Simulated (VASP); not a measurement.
# The low-index faces of Fe, part 2 of 6

Which face of Fe is cheapest, and which holds its electrons hardest?

VASP 6.6.1, plane waves and PAW; the level of theory is named at each step.

So far. Step 3 (The bulk reference, job self-consistent run, k-mesh …): The run ends at a pressure of -1.02 GPa.

## (4) Relaxing the slab, 7 atoms, face Fe(110)

This step: PBEsol, spin-polarised from a ferromagnetic start; plane waves and PAW (Fe) (VASP 6.6.1).

System of this step: Fe(110). The cell holds 7 atoms: 7 Fe. Its edges and angles: a = 2.789 Å, b = 2.416 Å, c = 26.834 Å, α = 90.0°, β = 90.0°, γ = 54.7°. It derives from Fe. 7 layers of bcc Fe, cut at this functional's lattice. Vacuum lies along c.

All atoms relax at the fixed cell.

File INCAR:

```
SYSTEM = Fe
PREC = Normal
ENCUT = 320
EDIFF = 1E-05
NELM = 120
ISMEAR = 1
SIGMA = 0.15
LREAL = .FALSE.
ALGO = Fast
GGA = PS
NBANDS = 51
ISPIN = 2
MAGMOM = 3 3 3 3 3 3 3
LASPH = .TRUE.
LMAXMIX = 4
LORBIT = 11
LWAVE = .FALSE.
LCHARG = .FALSE.
KPAR = 4
IBRION = 2
NSW = 40
ISIF = 2
EDIFFG = -0.03
POTIM = 0.4
MAXMIX = 40
```

File POSCAR:

```
Fe
1.0
    2.7893862228      0.0000000000      0.0000000000
    1.3946931114      1.9723939135      0.0000000000
    0.0000000000      0.0000000000     26.8343634809
Fe
7
Direct
    0.0000000000      0.0000000000      0.2794923800
    0.5000000000      0.0000000000      0.3529949200
    0.0000000000      0.0000000000      0.4264974600
    0.5000000000      0.0000000000      0.5000000000
    0.0000000000      0.0000000000      0.5735025400
    0.5000000000      0.0000000000      0.6470050800
    0.0000000000      0.0000000000      0.7205076200
```

File KPOINTS:

```
Automatic mesh
0
Gamma
15 15 1
0 0 0
```

PAW data sets: Fe (PBE family, release 64).

The run is started by

```sh
$ mpirun -np 4 vasp_std
```

What it wrote:

```text
[banner, memory and clock lines left out]
running    4 mpi-ranks, on    1 nodes
 distrk:  each k-point on    1 cores,    4 groups
 distr:  one band on    1 cores,    1 groups

 POSCAR found type information on POSCAR Fe
 POSCAR found :  1 types and       7 ions
 [... a notice as in an earlier step ...]

 LDA part: xc-table for (Slater+PW92), standard interpolation
 POSCAR, INCAR and KPOINTS ok, starting setup
 FFT: planning ... GRIDC
 FFT: planning ... GRID_SOFT
 FFT: planning ... GRID
 WAVECAR not read
 entering main loop
       N       E                     dE             d eps       ncg     rms          rms(c)
DAV:   1     0.387939341542E+03    0.38794E+03   -0.17831E+04 13128   0.867E+02
DAV:   2    -0.385069426661E+02   -0.42645E+03   -0.38858E+03 13102   0.254E+02
DAV:   3    -0.672171967956E+02   -0.28710E+02   -0.26377E+02 14098   0.924E+01
DAV:   4    -0.677243958712E+02   -0.50720E+00   -0.50584E+00 14707   0.144E+01
DAV:   5    -0.677299400776E+02   -0.55442E-02   -0.55436E-02 15063   0.130E+00    0.322E+01
RMM:   6    -0.955853490221E+02   -0.27855E+02   -0.57908E+01 13056   0.554E+01    0.665E+01
RMM:   7    -0.804011514793E+02    0.15184E+02   -0.12147E+01 13103   0.217E+01    0.613E+01
RMM:   8    -0.555837770662E+02    0.24817E+02   -0.81255E+00 13131   0.198E+01    0.264E+01
RMM:   9    -0.650885532929E+02   -0.95048E+01   -0.70068E+00 13131   0.179E+01    0.489E+01
RMM:  10    -0.560766729894E+02    0.90119E+01   -0.48957E+00 13154   0.170E+01    0.173E+01
RMM:  11    -0.582712614237E+02   -0.21946E+01   -0.12004E+00 13147   0.691E+00    0.175E+01
RMM:  12    -0.578622764629E+02    0.40898E+00   -0.11749E+00 13145   0.790E+00    0.111E+01
RMM:  13    -0.584145328690E+02   -0.55226E+00   -0.78501E-01 13149   0.491E+00    0.609E+00
RMM:  14    -0.591262502704E+02   -0.71172E+00   -0.81463E-01 13255   0.380E+00    0.478E+00
RMM:  15    -0.591746281793E+02   -0.48378E-01   -0.10690E-01 13168   0.195E+00    0.365E+00
RMM:  16    -0.594649883957E+02   -0.29036E+00   -0.13532E-01 13379   0.111E+00    0.360E+00
RMM:  17    -0.594692857350E+02   -0.42973E-02   -0.12620E-02 13184   0.492E-01    0.303E+00
RMM:  18    -0.595091098889E+02   -0.39824E-01   -0.13777E-02 13222   0.481E-01    0.232E+00
RMM:  19    -0.596932224296E+02   -0.18411E+00   -0.12958E-01 14073   0.944E-01    0.205E+00
RMM:  20    -0.597156848241E+02   -0.22462E-01   -0.20286E-02 13420   0.497E-01    0.158E+00
RMM:  21    -0.598430278880E+02   -0.12734E+00   -0.89917E-02 14057   0.701E-01    0.109E+00
RMM:  22    -0.599653765470E+02   -0.12235E+00   -0.46405E-02 13822   0.528E-01    0.780E-01
RMM:  23    -0.600723575986E+02   -0.10698E+00   -0.43014E-02 13870   0.466E-01    0.580E-01
RMM:  24    -0.601697609078E+02   -0.97403E-01   -0.29086E-02 13722   0.349E-01    0.486E-01
RMM:  25    -0.602492598341E+02   -0.79499E-01   -0.27859E-02 14016   0.393E-01    0.312E-01
RMM:  26    -0.603001879200E+02   -0.50928E-01   -0.84810E-03 13420   0.238E-01    0.225E-01
RMM:  27    -0.603470715863E+02   -0.46884E-01   -0.49403E-03 13359   0.171E-01    0.177E-01
RMM:  28    -0.603931709066E+02   -0.46099E-01   -0.31079E-03 13311   0.141E-01    0.164E-01
RMM:  29    -0.604505031983E+02   -0.57332E-01   -0.30340E-03 13394   0.127E-01    0.241E-01
RMM:  30    -0.604879194457E+02   -0.37416E-01   -0.25828E-03 13706   0.160E-01    0.154E-01
RMM:  31    -0.604939408394E+02   -0.60214E-02   -0.36323E-04 12939   0.639E-02    0.115E-01
RMM:  32    -0.604952844980E+02   -0.13437E-02   -0.81614E-05 11917   0.402E-02    0.974E-02
RMM:  33    -0.605072373702E+02   -0.11953E-01   -0.44675E-04 13666   0.797E-02    0.711E-02
RMM:  34    -0.605106941439E+02   -0.34568E-02   -0.77359E-05 11763   0.481E-02    0.325E-02
RMM:  35    -0.605124257430E+02   -0.17316E-02   -0.18656E-05  9252   0.213E-02    0.168E-02
RMM:  36    -0.605132609487E+02   -0.83521E-03   -0.61149E-06  8464   0.129E-02    0.179E-02
RMM:  37    -0.605134014667E+02   -0.14052E-03   -0.11702E-06  7917   0.631E-03    0.136E-02
RMM:  38    -0.605134507067E+02   -0.49240E-04   -0.86695E-07  7535   0.504E-03    0.807E-03
RMM:  39    -0.605134632563E+02   -0.12550E-04   -0.42334E-07  6441   0.366E-03    0.418E-03
RMM:  40    -0.605134667963E+02   -0.35400E-05   -0.27705E-07  6701   0.318E-03
   1 F= -.60513467E+02 E0= -.60513123E+02  d E =-.605135E+02  mag=    15.6634
 curvature:   0.00 expect dE= 0.000E+00 dE for cont linesearch  0.000E+00
 trial: gam= 0.00000 g(F)=  0.185E-02 g(S)=  0.000E+00 ort = 0.000E+00 (trialstep = 0.100E+01)
 search vector abs. value=  0.185E-02
 bond charge predicted
       N       E                     dE             d eps       ncg     rms          rms(c)
DAV:   1    -0.605133558332E+02    0.10742E-03   -0.28338E-01 14304   0.192E+00    0.334E-01
RMM:   2    -0.605140343228E+02   -0.67849E-03   -0.33481E-03 13057   0.431E-01    0.168E-01
RMM:   3    -0.605145299746E+02   -0.49565E-03   -0.61710E-04 13082   0.110E-01    0.542E-02
RMM:   4    -0.605145595668E+02   -0.29592E-04   -0.15646E-04 13027   0.691E-02    0.421E-02
RMM:   5    -0.605146795586E+02   -0.11999E-03   -0.48959E-05 11619   0.409E-02    0.134E-02
RMM:   6    -0.605146866840E+02   -0.71254E-05   -0.10068E-05  8074   0.193E-02
   2 F= -.60514687E+02 E0= -.60514365E+02  d E =-.121989E-02  mag=    15.6524
 trial-energy change:   -0.001220  1 .order   -0.001198   -0.001853   -0.000544
 step:   1.4156(harm=  1.4156)  dis= 0.00530  next Energy=   -60.514778 (dE=-0.131E-02)
 bond charge predicted
       N       E                     dE             d eps       ncg     rms          rms(c)
DAV:   1    -0.605145661825E+02    0.11338E-03   -0.49078E-02 13832   0.798E-01    0.139E-01
RMM:   2    -0.605147817080E+02   -0.21553E-03   -0.49076E-04 13053   0.173E-01    0.941E-03
RMM:   3    -0.605148017709E+02   -0.20063E-04   -0.10051E-04 12278   0.420E-02    0.435E-03
RMM:   4    -0.605148113170E+02   -0.95461E-05   -0.11742E-05  8952   0.196E-02
   3 F= -.60514811E+02 E0= -.60514500E+02  d E =-.134452E-02  mag=    15.6478
 curvature:  -0.71 expect dE=-0.513E-04 dE for cont linesearch -0.525E-07
 trial: gam= 0.04543 g(F)=  0.724E-04 g(S)=  0.000E+00 ort =-0.117E-04 (trialstep = 0.108E+01)
 search vector abs. value=  0.752E-04
 reached required accuracy - stopping structural energy minimisation
```

Wall time 1.8 min (4 MPI ranks of Intel Xeon 6975P-C (Granite Rapids), shared host); peak memory 1.5 GiB.

OUTCAR, selected parts (step 4):

```text
  LATTYP: Found a base centered orthorhombic cell.
 ALAT       =     2.7893862228
 B/A-ratio  =     1.4142135624
 C/A-ratio  =     9.6201677851

 Subroutine GETGRP returns: Found  8 space group operations
 (whereof  8 operations were pure point group operations)

The static configuration has the point symmetry D_2h.

 Found     64 irreducible k-points:

   k-points           NKPTS =     64   k-points in BZ     NKDIM =     64   number of bands    NBANDS=     51

   dimension x,y,z NGX =    12 NGY =   12 NGZ =  120
   dimension x,y,z NGXF=    24 NGYF=   24 NGZF=  240

   ENCUT  =  320.0 eV  23.52 Ry    4.85 a.u.   4.07  3.52 39.14*2*pi/ulx,y,z

   NELECT =      56.0000    total number of electrons

 E-fermi :   0.8949

 spin component 1
 k-point     1 :       0.0000    0.0000    0.0000
  band No.  band energies     occupation
    ...
     37       0.0200      1.00000
     38       0.0311      1.00000
     39       0.3889      1.00001
     40       0.6979      1.03439
     41       0.8851      0.55513
     42       1.2037     -0.00659
     43       1.2434     -0.00246
     44       5.5411      0.00000
     45       5.8065      0.00000
     46       6.9187      0.00000
    ...

 k-point     2 :       0.0667    0.0000    0.0000
  band No.  band energies     occupation
    ...
     36      -0.0451      1.00000
     37       0.0423      1.00000
     38       0.0858      1.00000
     39       0.4898      1.00045
     40       0.5415      1.00215
     41       0.9045      0.44588
     42       1.5185     -0.00000
     43       2.1110     -0.00000
     44       5.6699      0.00000
     45       5.9394      0.00000
    ...

 k-point     3 :       0.1333    0.0000    0.0000
  band No.  band energies     occupation
    ...
     36       0.0082      1.00000
     37       0.1562      1.00000
     38       0.2190      1.00000
     39       0.4674      1.00021
     40       0.6704      1.02780
     41       1.4667     -0.00000
     42       2.3950     -0.00000
     43       3.1884     -0.00000
     44       6.0534      0.00000
     45       6.3381      0.00000
    ...

 k-point     4 :       0.2000    0.0000    0.0000
  band No.  band energies     occupation
    ...
     35       0.0570      1.00000
     36       0.0668      1.00000
     37       0.2487      1.00000
     38       0.2541      1.00000
     39       0.4374      1.00007
     40       1.1231     -0.02669
     41       2.1847     -0.00000
     42       3.3509     -0.00000
     43       4.3689      0.00000
     44       6.6821      0.00000
    ...

  Total       -2.2122476     -1.3071480     -0.5450053      0.0000000      0.0000000      0.0000000
  in kB      -24.0077088    -14.1854050     -5.9144958      0.0000000      0.0000000      0.0000000
  external PRESSURE =     -14.7025366 kB  Pullay stress =       0.0000000 kB

  energy-cutoff  :      320.00
  volume of cell :      147.64
      direct lattice vectors                 reciprocal lattice vectors
     2.789386223  0.000000000  0.000000000     0.358501807 -0.253499058  0.000000000
     1.394693111  1.972393913  0.000000000     0.000000000  0.506998117  0.000000000
     0.000000000  0.000000000 26.834363481     0.000000000  0.000000000  0.037265650

 POSITION                                       TOTAL-FORCE (eV/Angst)
 -----------------------------------------------------------------------------------
      0.00000      0.00000      7.50440         0.000000     -0.000000      0.023727
      1.39469      0.00000      9.46710         0.000000      0.000000      0.019258
      0.00000      0.00000     11.44971         0.000000      0.000000     -0.002158
      1.39469      0.00000     13.41718         0.000000      0.000000      0.000000
      0.00000      0.00000     15.38465        -0.000000      0.000000      0.002158
      1.39469      0.00000     17.36727         0.000000      0.000000     -0.019258
      0.00000      0.00000     19.32997         0.000000      0.000000     -0.023727
 -----------------------------------------------------------------------------------
    total drift:                                0.000000      0.000000      0.000000

  FREE ENERGIE OF THE ION-ELECTRON SYSTEM (eV)
  ---------------------------------------------------
  free  energy   TOTEN  =       -60.5148113170 eV

  energy  without entropy=      -60.5138771647  energy(sigma->0) =      -60.51449993

 total charge
# of ion       s       p       d       tot
------------------------------------------
    1        0.497   0.434   6.239   7.169
    2        0.508   0.580   6.278   7.366
    3        0.509   0.586   6.266   7.362
    4        0.511   0.594   6.263   7.369
    5        0.509   0.586   6.266   7.362
    6        0.508   0.580   6.278   7.366
    7        0.497   0.434   6.239   7.169
--------------------------------------------------
tot          3.538   3.793  43.830  51.162

 magnetization (x)
# of ion       s       p       d       tot
------------------------------------------
    1       -0.005  -0.013   2.445   2.426
    2       -0.015  -0.049   2.235   2.172
    3       -0.012  -0.049   2.145   2.083
    4       -0.013  -0.052   2.139   2.074
    5       -0.012  -0.049   2.145   2.083
    6       -0.015  -0.049   2.235   2.172
    7       -0.005  -0.013   2.445   2.426
--------------------------------------------------
tot         -0.076  -0.275  15.788  15.437

[... 1 part as in an earlier step ...]

[... 11 further parts left out ...]
```

The magnetic state follows from one typed start and may not be the lowest. The run keeps the 8 symmetry operations of its start, so it cannot find a distortion of lower symmetry.

The steps of the relaxation:

| step | energy less that of the first step (eV) | largest force (eV/Å) |
| --- | --- | --- |
| 1 | 0.0000 | 0.0970 |
| 2 | -0.0012 | 0.0410 |
| 3 | -0.0013 | 0.0237 |

The relaxed structure:

```
Fe
1.0
     2.78939    0.00000    0.00000
     1.39469    1.97239    0.00000
     0.00000    0.00000   26.83436
Fe
7
Direct
  0.00000 0.00000 0.27966
  0.50000 0.00000 0.35280
  0.00000 0.00000 0.42668
  0.50000 0.00000 0.50000
  0.00000 0.00000 0.57332
  0.50000 0.00000 0.64720
  0.00000 0.00000 0.72034
```

This step gave:

| Quantity | Value |
| --- | --- |
| electronic cycles | 50 |
| electrons | 56 |
| free energy (TOTEN) | -60.5148 eV |
| energy at zero smearing | -60.5145 eV |
| Fermi energy | 0.8949 eV |
| moment of the cell, from the last line of the log | 15.65 μB |

Spin moment in the PAW sphere by atom:

| atom | spin moment in the PAW sphere (μB) |
| --- | --- |
| Fe1 | 2.43 |
| Fe2 | 2.17 |
| Fe3 | 2.08 |
| Fe4 | 2.07 |
| Fe5 | 2.08 |
| Fe6 | 2.17 |
| Fe7 | 2.43 |

The run ended after 3 ionic steps, 0.001 eV below its first step, once the forces on the free atoms met EDIFFG = -0.03.

(Continued in part 3 of 6.)

[Lines on the potential files, build, host, timing and source positions are cut from VASP's logs without a mark.]

[Logs are printed without paths, hosts, clocks, repeated set-up lines and the standing remarks that a program may print on its own settings, such as how far it seeks lower states.]

[Hosts, paths, dates, database ids (printed as entryN), source tags and the programs' standing remarks are cut or masked in the printed files.]

[Runs that stopped without an error message from VASP are left out.]

[In band tables of VASP the shares of atoms and orbitals are scaled to a sum of 1 inside the atoms' spheres.]
